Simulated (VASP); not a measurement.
Here is a VASP 6.6.1 calculation.

File INCAR:

```
ALGO     = Fast           # electronic algorithm
DIPOL    = 0.5 0.5 0.500
EDIFF    = 1E-6           # SCF threshold, eV
ENCUT    = 520            # plane-wave cutoff, eV
GGA      = PE             # functional
IDIPOL   = 3            
ISIF     = 2              # what is computed and relaxed
ISMEAR   = 0              # smearing method
IVDW     = 12             # dispersion correction
LASPH    = True           # aspherical terms in the spheres
LCHARG   = False          # write CHGCAR
LDIPOL   = True         
LREAL    = False          # projectors in reciprocal space
LWAVE    = False          # write WAVECAR
NBANDS   = 20             # bands
NELM     = 100            # most SCF steps
PREC     = Accurate       # precision mode
SIGMA    = 0.1            # smearing width, eV
```

The input KPOINTS:

```
k-points
0
Gamma
  15 15 1
```

File POSCAR:

```
NbTe2
1.0
    3.5942020405      0.0000000000      0.0000000000
   -1.7971010203      3.1126702734      0.0000000000
    0.0000000000      0.0000000000     32.0000000000
Nb Te
1 2
Direct
    0.0000000000      0.0000000000      0.5000000000
    0.3333333333      0.6666666667      0.5586399659
    0.6666666667      0.3333333333      0.4413600341
```

Potentials or basis: VASP PAW PBE potentials, release 64 (Nb_sv, Te).

Command:

```bash
$ cat potpaw_PBE.64/Nb_sv/POTCAR potpaw_PBE.64/Te/POTCAR > POTCAR
$ mpirun -np 1 vasp_std > vasp.out
```

(1) Estimate the dispersion energy per atom.

(2) Estimate the largest force.

Results:

(1) -0.396 eV.

(2) 0.008 eV/Å.

Timing: the PBE+D3(BJ) single point behind this (3 atoms in its input) took 3.8 min of wall time on one MPI rank of Intel Xeon 6975P-C (Granite Rapids). The host was shared with other jobs.
